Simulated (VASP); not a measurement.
# NaSrLiS2 with PBE: from relaxation to properties, part 2 of 7

Wanted: the relaxed cell of NaSrLiS2 and its properties. The cell is invented: it takes the structure of a Materials Project entry for NaLiCdS2 (space group 156 there), with some of its atoms replaced by other elements, volume scaled by an estimate. It may not be a known or stable phase. Left out of this account: 1 further run (vcrelax: its dispersion library returned no energy). The atoms of the start are displaced at random from the sites of a P3m1 cell.

VASP 6.6.1, plane waves and PAW; the level of theory is named at each step.

So far: Starting point; Rough relaxation of the start cell.

## (2) Rough relaxation of the start cell (continued)

Level of this step: PBE; plane waves and PAW (Sr_sv, S, Na_pv, Li_sv); invented cell (VASP).

From OUTCAR (step 2):

```text
ion  position               nearest neighbor table
   1  0.000  0.999  0.381-   3 2.56   2 2.61   2 2.62   2 2.63   5 3.13   5 3.15   5 3.15   4 3.79
                             4 3.79   4 3.79
   2  0.665  0.330  0.244-   1 2.61   1 2.62   1 2.63
   3  0.003  0.001  0.739-   5 2.48   5 2.50   5 2.52   1 2.56
   4  0.333  0.666  0.974-   1 3.79   1 3.79   1 3.79
   5  0.663  0.329  0.659-   3 2.48   3 2.50   3 2.52   1 3.13   1 3.15   1 3.15

  LATTYP: Found a hexagonal cell.
 ALAT       =     4.2155560000
 C/A-ratio  =     1.6938875916

 Subroutine GETGRP returns: Found  1 space group operations
 (whereof  1 operations were pure point group operations)

The static configuration has the point symmetry C_1 .

 Found     38 irreducible k-points:

   k-points           NKPTS =     38   k-points in BZ     NKDIM =     38   number of bands    NBANDS=     22

   dimension x,y,z NGX =    28 NGY =   28 NGZ =   48
   dimension x,y,z NGXF=    56 NGYF=   56 NGZF=   96

   ENCUT  =  650.0 eV  47.77 Ry    6.91 a.u.   8.76  8.76 14.84*2*pi/ulx,y,z

   NELECT =      32.0000    total number of electrons

 k-points in reciprocal lattice and weights: Automatic mesh
   0.00000000  0.00000000  0.00000000       0.013
   0.20000000 -0.00000000  0.00000000       0.027
   0.00000000  0.20000000  0.00000000       0.027
  -0.20000000  0.20000000  0.00000000       0.027
   0.40000000  0.00000000  0.00000000       0.027
   0.00000000  0.40000000  0.00000000       0.027
  -0.40000000  0.40000000  0.00000000       0.027
   0.20000000  0.20000000  0.00000000       0.027
  -0.20000000  0.40000000  0.00000000       0.027
[...]
0.20000000  0.40000000  0.33333333       0.027
  -0.40000000 -0.40000000  0.33333333       0.027

 average (electrostatic) potential at core
       1 -38.7357       2 -88.4513       3 -88.1967       4 -47.3465       5 -62.9134

 E-fermi :   0.9820

 k-point     1 :       0.0000    0.0000    0.0000
  band No.  band energies     occupation
    ...
     12       0.0803      2.00000
     13       0.0816      2.00000
     14       0.5024      2.00000
     15       0.7028      2.00000
     16       0.7033      2.00000
     17       3.4181      0.00000
     18       5.7630      0.00000
     19       6.0340      0.00000
     20       6.0361      0.00000
     21       7.0545      0.00000
    ...

 k-point     2 :       0.2000   -0.0000    0.0000
  band No.  band energies     occupation
    ...
     12      -0.3487      2.00000
     13       0.0667      2.00000
     14       0.0890      2.00000
     15       0.5251      2.00000
     16       0.5434      2.00000
     17       4.2885      0.00000
     18       5.1910      0.00000
     19       5.8918      0.00000
     20       6.1590      0.00000
     21       6.8768      0.00000
    ...

 k-point     3 :       0.0000    0.2000    0.0000
  band No.  band energies     occupation
    ...
     12      -0.3501      2.00000
     13       0.0668      2.00000
     14       0.0901      2.00000
     15       0.5258      2.00000
     16       0.5436      2.00000
     17       4.2884      0.00000
     18       5.1900      0.00000
     19       5.8922      0.00000
     20       6.1606      0.00000
     21       6.8764      0.00000
    ...

  Total       -0.0236362     -0.0339918     -0.0114887      0.0026724      0.0008360     -0.0002295
  in kB       -0.3052198     -0.4389450     -0.1483567      0.0345088      0.0107960     -0.0029632
  external PRESSURE =      -0.2975072 kB  Pullay stress =       0.0000000 kB

  energy-cutoff  :      650.00
  volume of cell :      124.07
      direct lattice vectors                 reciprocal lattice vectors
     4.373507173 -0.000431563  0.000483388     0.228662479  0.132000006 -0.000050310
    -2.187127273  3.788741884  0.000191842     0.000026051  0.263954900 -0.000044987
     0.000910845  0.001276155  7.488153522    -0.000014762 -0.000015283  0.133544275

 POSITION                                       TOTAL-FORCE (eV/Angst)
 -----------------------------------------------------------------------------------
      2.18710      3.78054      2.67131        -0.000080     -0.000801      0.021397
      2.18751      1.25475      1.37503         0.000847      0.002908     -0.028201
      2.18886      3.78395      5.54505        -0.000575     -0.001136     -0.006692
      0.00207      2.52118      7.23060        -0.000183     -0.000782      0.013771
      2.18889      1.25806      5.62562        -0.000009     -0.000189     -0.000276
 -----------------------------------------------------------------------------------
    total drift:                               -0.000133     -0.000081      0.012286

  FREE ENERGIE OF THE ION-ELECTRON SYSTEM (eV)
  ---------------------------------------------------
  free  energy   TOTEN  =       -20.2281559239 eV

  energy  without entropy=      -20.2281559239  energy(sigma->0) =      -20.22815592

 reached required accuracy - stopping structural energy minimisation

 total charge
# of ion       s       p       d       tot
------------------------------------------
    1        2.022   5.780   0.240   8.041
    2        1.320   2.449   0.000   3.768
    3        1.312   2.427   0.000   3.739
    4        0.050   5.979   0.000   6.029
    5        2.017   0.045   0.000   2.061
--------------------------------------------------
tot          6.720  16.680   0.240  23.639

[... 3 further parts left out ...]
```

CONTCAR:

```
NaSrLiS2
   1.00000000000000
     4.3735071731271695   -0.0004315625265190    0.0004833877314242
    -2.1871272726324360    3.7887418835051729    0.0001918424984191
     0.0009108448214787    0.0012761545207128    7.4881535220583642
  Sr              S               Na              Li
     1     2     1     1
Direct
     0.9990045473621638    0.9978287566464930    0.3566484012918743
     0.6657597591303587    0.3311917436549762    0.1835757239710556
     0.9997129233983910    0.9985995875843252    0.7404188911305168
     0.3329049891613176    0.6651528110925083    0.9655665160053818
     0.6662987809477655    0.3318751010216940    0.7512184676011636
```

The gap is read on the k-mesh alone, so it is an upper bound where the band edges lie off the mesh. This relaxation is a rough one on cheap settings, only to bring the start near its minimum. After so large a change of volume the plane waves of the start cell no longer fit, so the final stress carries a basis-set error.

Relaxation path:

| step | energy less that of the first step (eV) | largest force (eV/Å) | pressure (GPa) | volume (Å³) |
| --- | --- | --- | --- | --- |
| 1 | 0.0000 | 1.7800 | 8.81 | 109.90 |
| 2 | -0.5882 | 0.6779 | -0.22 | 130.25 |
| 3 | -0.5894 | 0.6747 | 0.06 | 129.33 |
| 4 | -0.6218 | 0.5946 | -0.17 | 130.06 |
| 5 | -0.6519 | 0.6681 | -0.70 | 132.21 |
| 6 | -0.6706 | 0.6106 | -0.62 | 131.88 |
| 7 | -0.7159 | 0.4160 | -0.48 | 130.88 |
| 8 | -0.7625 | 0.4384 | -0.10 | 128.91 |
| 9 | -0.7663 | 0.5257 | 0.01 | 128.20 |
| 10 | -0.7938 | 0.4583 | -0.18 | 127.99 |
| 11 | -0.8265 | 0.3605 | -0.44 | 127.49 |
| 12 | -0.8280 | 0.3793 | -0.53 | 127.36 |
| 13 | -0.8510 | 0.3339 | -0.20 | 125.07 |
| 14 | -0.8588 | 0.3286 | 0.14 | 123.23 |
| 15 | -0.8591 | 0.3248 | 0.14 | 122.94 |
| 16 | -0.8682 | 0.1720 | 0.06 | 123.30 |
| 17 | -0.8714 | 0.1644 | 0.01 | 123.65 |
| 18 | -0.8758 | 0.0432 | 0.01 | 123.87 |
| 19 | -0.8764 | 0.0552 | 0.01 | 123.97 |
| 20 | -0.8764 | 0.0559 | 0.01 | 123.98 |
| 21 | -0.8769 | 0.0284 | -0.03 | 124.07 |

| cell as run | before | after | change |
| --- | --- | --- | --- |
| a (Å) | 4.216 | 4.374 | +3.7 % |
| b (Å) | 4.216 | 4.375 | +3.8 % |
| c (Å) | 7.141 | 7.488 | +4.9 % |
| β (°) | 90.00 | 89.99 | -0.0 % |
| volume (Å³/atom) | 21.98 | 24.81 | +12.9 % |

The atoms that moved most (Å, as changes of fractional coordinates times the final cell):

```csv
atom,dx,dy,dz,length
Li5,0.007,0.011,0.687,0.687
S2,0.001,0.006,-0.456,0.456
Sr1,-0.004,-0.004,-0.181,0.181
Na4,0.003,-0.002,-0.063,0.063
S3,-0.007,-0.011,0.013,0.018
```

The relaxed structure:

```
Sr S Na Li
1.0
     4.37351   -0.00043    0.00048
    -2.18713    3.78874    0.00019
     0.00091    0.00128    7.48815
Sr S Na Li
1 2 1 1
Direct
  0.99900 0.99783 0.35665
  0.66576 0.33119 0.18358
  0.99971 0.99860 0.74042
  0.33290 0.66515 0.96557
  0.66630 0.33188 0.75122
```

A gap read on the k-mesh alone can miss the band edges.

This step gave:

```yaml
electrons: 32
bands: 22
irreducible_k_points: 38
symmetry_operations: 1
free_energy_toten: -20.23 eV
fermi_energy: 0.982 eV
pressure: -0.02975 GPa
metallic: no
valence_top_at_k: 0, 0, 0.3333
conduction_bottom_at_k: 0, 0, 0
least_direct_gap_at_k: 0, 0, 0
scf_cycles_over_all_ionic_steps: 430
gap_on_the_k_mesh: 2.694 eV
least_direct_gap_on_the_k_mesh: 2.715 eV
```

It ends with a largest force of 0.028 eV/Å and a pressure of -0.03 GPa.

## (3) Relaxing cell and atoms (PBE)

Properties are meant for the cell that this level of theory prefers, so cell and atoms are relaxed first (ISIF = 3) until forces and stress are small; EDIFFG sets the threshold.

Input file INCAR:

```
SYSTEM = NaSrLiS2
PREC = Accurate
ENCUT = 650
EDIFF = 1E-06
NELM = 100
ISMEAR = 0
SIGMA = 0.05
LREAL = .FALSE.
ALGO = Normal
GGA = PE
NBANDS = 22
LORBIT = 11
LWAVE = .FALSE.
LCHARG = .FALSE.
KPAR = 2
IBRION = 2
NSW = 60
ISIF = 3
EDIFFG = -0.01
```

Input file POSCAR:

```
NaSrLiS2
1.0
    4.3741087900      0.0000000000      0.0000000000
   -2.1870544000      3.7880893300      0.0000000000
    0.0000000000      0.0000000000      7.4881536900
Sr S Na Li
1 2 1 1
Direct
    0.6666666670      0.3333333330      0.3566484010
    0.3333333330      0.6666666670      0.1835757240
    0.6666666670      0.3333333330      0.7404188910
    0.0000000000      0.0000000000      0.9655665160
    0.3333333330      0.6666666670      0.7512184680
```

Input file KPOINTS:

```
Automatic mesh
0
Gamma
6 6 3
0 0 0
```

PAW data sets: Sr_sv, S, Na_pv and Li_sv (PBE family, release 64).

The cell reached was symmetrised within 0.01 Å before this step, which raises the operations from 1 to 6, which the run then keeps.

Launch:

```bash
$ mpirun -np 2 vasp_std
```

The program printed:

```text
[... set-up lines as in an earlier step ...]
 entering main loop
       N       E                     dE             d eps       ncg     rms          rms(c)
DAV:   1     0.262474913429E+03    0.26247E+03   -0.15253E+04   748   0.165E+03
DAV:   2     0.101943231223E+02   -0.25228E+03   -0.23512E+03   792   0.369E+02
DAV:   3    -0.195385309975E+02   -0.29733E+02   -0.29323E+02  1230   0.107E+02
DAV:   4    -0.214356402830E+02   -0.18971E+01   -0.18861E+01  1234   0.245E+01
DAV:   5    -0.216012801858E+02   -0.16564E+00   -0.16562E+00  1198   0.495E+00    0.170E+01
DAV:   6    -0.202969180197E+02    0.13044E+01   -0.26852E+00   962   0.682E+00    0.117E+01
DAV:   7    -0.202390227841E+02    0.57895E-01   -0.11349E+00  1096   0.468E+00    0.383E+00
DAV:   8    -0.202297999637E+02    0.92228E-02   -0.24972E-01   954   0.222E+00    0.709E-01
DAV:   9    -0.202288444711E+02    0.95549E-03   -0.15870E-02   952   0.625E-01    0.275E-01
DAV:  10    -0.202307543494E+02   -0.19099E-02   -0.21542E-03   868   0.245E-01    0.114E-01
DAV:  11    -0.202314539321E+02   -0.69958E-03   -0.67115E-04  1048   0.142E-01    0.687E-02
DAV:  12    -0.202316137464E+02   -0.15981E-03   -0.24208E-04   944   0.737E-02    0.226E-02
DAV:  13    -0.202316391655E+02   -0.25419E-04   -0.34296E-05  1030   0.280E-02    0.969E-03
DAV:  14    -0.202316440057E+02   -0.48402E-05   -0.59389E-06   784   0.110E-02    0.436E-03
DAV:  15    -0.202316458731E+02   -0.18674E-05   -0.16536E-06   768   0.672E-03    0.292E-03
DAV:  16    -0.202316461236E+02   -0.25050E-06   -0.31200E-07   632   0.348E-03
   1 F= -.20231646E+02 E0= -.20231646E+02  d E =-.202316E+02
 curvature:   0.00 expect dE= 0.000E+00 dE for cont linesearch  0.000E+00
 trial: gam= 0.00000 g(F)=  0.103E-03 g(S)=  0.414E-04 ort = 0.000E+00 (trialstep = 0.100E+01)
 search vector abs. value=  0.145E-03
 bond charge predicted
       N       E                     dE             d eps       ncg     rms          rms(c)
DAV:   1    -0.202319309397E+02   -0.28507E-03   -0.13055E-02   938   0.811E-01    0.109E-01
DAV:   2    -0.202317998637E+02    0.13108E-03   -0.59660E-04   934   0.174E-01    0.499E-02
DAV:   3    -0.202317656750E+02    0.34189E-04   -0.10267E-04  1136   0.625E-02    0.268E-02
DAV:   4    -0.202317648594E+02    0.81557E-06   -0.14580E-05  1432   0.196E-02    0.211E-02
DAV:   5    -0.202317668510E+02   -0.19915E-05   -0.15571E-06   878   0.646E-03    0.954E-03
DAV:   6    -0.202317682539E+02   -0.14029E-05   -0.18674E-06   964   0.641E-03    0.165E-03
DAV:   7    -0.202317683767E+02   -0.12284E-06   -0.21782E-07   506   0.257E-03
   2 F= -.20231768E+02 E0= -.20231768E+02  d E =-.122253E-03
[...]
3 F= -.20231875E+02 E0= -.20231875E+02  d E =-.229218E-03
[...]
4 F= -.20231968E+02 E0= -.20231968E+02  d E =-.924964E-04
[...]
5 F= -.20231995E+02 E0= -.20231995E+02  d E =-.120101E-03
 curvature:  -2.14 expect dE=-0.542E-04 dE for cont linesearch -0.175E-07
 trial: gam= 0.27369 g(F)=  0.191E-04 g(S)=  0.631E-05 ort = 0.112E-05 (trialstep = 0.160E+01)
 search vector abs. value=  0.374E-04
 bond charge predicted
       N       E                     dE             d eps       ncg     rms          rms(c)
DAV:   1    -0.202320480885E+02   -0.52058E-04   -0.11947E-02   772   0.751E-01    0.572E-02
DAV:   2    -0.202320381898E+02    0.98987E-05   -0.31381E-04   976   0.124E-01    0.275E-02
DAV:   3    -0.202320263559E+02    0.11834E-04   -0.27530E-05  1078   0.376E-02    0.124E-02
DAV:   4    -0.202320257128E+02    0.64313E-06   -0.40308E-06  1090   0.121E-02
   6 F= -.20232026E+02 E0= -.20232026E+02  d E =-.302701E-04
 trial-energy change:   -0.000030  1 .order   -0.000027   -0.000041   -0.000013
 step:   2.3724(harm=  2.3724)  dis= 0.00172  next Energy=   -20.232026 (dE=-0.305E-04)
 reached required accuracy - stopping structural energy minimisation
```

Elapsed: 51 s, on 2 MPI ranks of Intel Xeon 6975P-C (Granite Rapids), shared host; peak memory 0.65 GiB; 1.7 min of CPU time.

OUTCAR, selected parts (step 3):

```text
  LATTYP: Found a hexagonal cell.
 ALAT       =     4.3741087900
 C/A-ratio  =     1.7119267146

 Subroutine GETGRP returns: Found  6 space group operations
 (whereof  6 operations were pure point group operations)

The static configuration has the point symmetry C_3v.

 Found     17 irreducible k-points:

   k-points           NKPTS =     17   k-points in BZ     NKDIM =     17   number of bands    NBANDS=     22

   dimension x,y,z NGX =    36 NGY =   36 NGZ =   64
   dimension x,y,z NGXF=    72 NGYF=   72 NGZF=  128

   ENCUT  =  650.0 eV  47.77 Ry    6.91 a.u.   9.09  9.09 15.57*2*pi/ulx,y,z

   NELECT =      32.0000    total number of electrons

 E-fermi :   1.0142

 k-point     1 :       0.0000    0.0000    0.0000
  band No.  band energies     occupation
    ...
     12       0.1039      2.00000
     13       0.1039      2.00000
     14       0.5164      2.00000
     15       0.7274      2.00000
     16       0.7274      2.00000
     17       3.4298      0.00000
     18       5.7785      0.00000
     19       6.0439      0.00000
     20       6.0439      0.00000
     21       7.0673      0.00000
    ...

 k-point     2 :       0.1667    0.0000    0.0000
  band No.  band energies     occupation
    ...
     12      -0.2295      2.00000
     13       0.1084      2.00000
     14       0.2318      2.00000
     15       0.5566      2.00000
     16       0.5957      2.00000
     17       4.1045      0.00000
     18       5.3465      0.00000
     19       5.9265      0.00000
     20       6.1192      0.00000
     21       6.8584      0.00000
    ...

  Total        0.0082222      0.0082222      0.0118264     -0.0000000     -0.0000000      0.0000000
  in kB        0.1064849      0.1064849      0.1531625     -0.0000000     -0.0000000      0.0000000
  external PRESSURE =       0.1220441 kB  Pullay stress =       0.0000000 kB

  energy-cutoff  :      650.00
  volume of cell :      123.71
      direct lattice vectors                 reciprocal lattice vectors
     4.366098326  0.000000000 -0.000000000     0.229037444  0.132234830  0.000000000
    -2.183049168  3.781152064  0.000000000    -0.000000000  0.264469660  0.000000000
    -0.000000000 -0.000000000  7.493663760     0.000000000 -0.000000000  0.133446073

 POSITION                                       TOTAL-FORCE (eV/Angst)
 -----------------------------------------------------------------------------------
      2.18305      1.26038      2.67626         0.000000      0.000000     -0.003211
     -0.00000      2.52077      1.36505        -0.000000     -0.000000      0.002538
      2.18305      1.26038      5.54578         0.000000      0.000000     -0.008403
     -0.00000     -0.00000      7.24302        -0.000000     -0.000000      0.003711
     -0.00000      2.52077      5.63161        -0.000000     -0.000000      0.005365
 -----------------------------------------------------------------------------------
    total drift:                               -0.000001      0.000001     -0.001270

  FREE ENERGIE OF THE ION-ELECTRON SYSTEM (eV)
  ---------------------------------------------------
  free  energy   TOTEN  =       -20.2320257128 eV

  energy  without entropy=      -20.2320257128  energy(sigma->0) =      -20.23202571

 total charge
# of ion       s       p       d       tot
------------------------------------------
    1        2.022   5.781   0.239   8.042
    2        1.319   2.449   0.000   3.768
    3        1.312   2.428   0.000   3.740
    4        0.050   5.979   0.000   6.030
    5        2.017   0.045   0.000   2.062
--------------------------------------------------
tot          6.721  16.681   0.239  23.641

[... 1 part as in an earlier step ...]

[... 7 further parts left out ...]
```

The run keeps the 6 symmetry operations of its start, so it cannot find a distortion of lower symmetry.

Relaxation path:

| step | energy less that of the first step (eV) | largest force (eV/Å) | pressure (GPa) | volume (Å³) |
| --- | --- | --- | --- | --- |
| 1 | 0.0000 | 0.0332 | -0.05 | 124.08 |
| 2 | -0.0001 | 0.0287 | -0.02 | 123.94 |
| 3 | -0.0002 | 0.0190 | 0.05 | 123.65 |
| 4 | -0.0003 | 0.0111 | 0.01 | 123.71 |
| 5 | -0.0003 | 0.0135 | -0.02 | 123.76 |
| 6 | -0.0004 | 0.0084 | 0.01 | 123.71 |

```
conventional cell, symmetrised  before  after  change
                         a (Å)   4.374  4.366  -0.2 %
                         b (Å)   4.374  4.366  -0.2 %
                         c (Å)   7.488  7.494  +0.1 %
              volume (Å³/atom)   24.82  24.74  -0.3 %
```

The atoms that moved most (Å, as changes of fractional coordinates times the final cell):

```csv
atom,dx,dy,dz,length
S2,0.000,0.000,-0.011,0.011
Na4,0.000,0.000,0.007,0.007
```

Final coordinates:

```xyz
5
Lattice="4.3661 0.0000 0.0000 -2.1830 3.7812 0.0000 0.0000 0.0000 7.4937" Properties=species:S:1:pos:R:3 pbc="T T T"
Sr    2.1830    1.2604    2.6763
S     0.0000    2.5208    1.3650
S     2.1830    1.2604    5.5458
Na    0.0000    0.0000    7.2430
Li    0.0000    2.5208    5.6316
```

This step gave:

```yaml
irreducible_k_points: 17
symmetry_operations: 6
fermi_energy: 1.014 eV
pressure: 0.01220 GPa
scf_cycles_over_all_ionic_steps: 44
gap_on_the_k_mesh: 2.681 eV
least_direct_gap_on_the_k_mesh: 2.702 eV
```

It ends with a largest force of 0.008 eV/Å and a pressure of 0.01 GPa.

(Part 2 of 7 ends here.)

[Lines on the potential files, build, host, timing and source positions are cut from VASP's logs without a mark.]

[Logs are printed without paths, hosts, clocks, repeated set-up lines and the standing remarks that a program may print on its own settings, such as how far it seeks lower states.]

[Hosts, paths, dates, database ids (printed as entryN), source tags and the programs' standing remarks are cut or masked in the printed files.]

[A measured line is paired with the nearest computed mode of its activity, which favours agreement.]

[In band tables of VASP the shares of atoms and orbitals are scaled to a sum of 1 inside the atoms' spheres.]
